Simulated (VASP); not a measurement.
A cell of EuS (rock salt), relaxed with the frozen-4f model below, which makes it clearly smaller than the measured cell:

```xyz
2
Lattice="0.0000 2.8886 2.8886 2.8886 0.0000 2.8886 2.8886 2.8886 0.0000" Properties=species:S:1:pos:R:3 pbc="T T T"
Eu     0.0000     0.0000     0.0000
S      2.8886     2.8886     2.8886
```

All values below come from PBEsol GGA, VASP's PBE PAW potentials (set 64) (plane waves; VASP).

The 4f electrons are frozen in the core of the lanthanide potential, so 4f levels, which can set the real gap, and their magnetism are missing.

```csv
run,ΔE (meV/atom),σxx,σyy,σzz,"largest shear component, with its sign (GPa)",gap (eV)
as it is,0.0,0.00,0.00,0.00,0.00,1.73
after one change,16.1,-3.38,-3.38,-3.38,0.00,1.90
```
Stress is in GPa, positive when the cell is compressed; gaps are those on the k-mesh, and 0.00 means metallic.

Task: Name the change that produced these shifts.
A. isotropic strain of +4.0 %
B. shear strain γ_xz = +1.0 %
C. isotropic strain of +2.0 %
D. uniaxial strain of +0.5 % along z

Result: C, isotropic strain of +2.0 %

The compound is EuS in the rock salt structure.
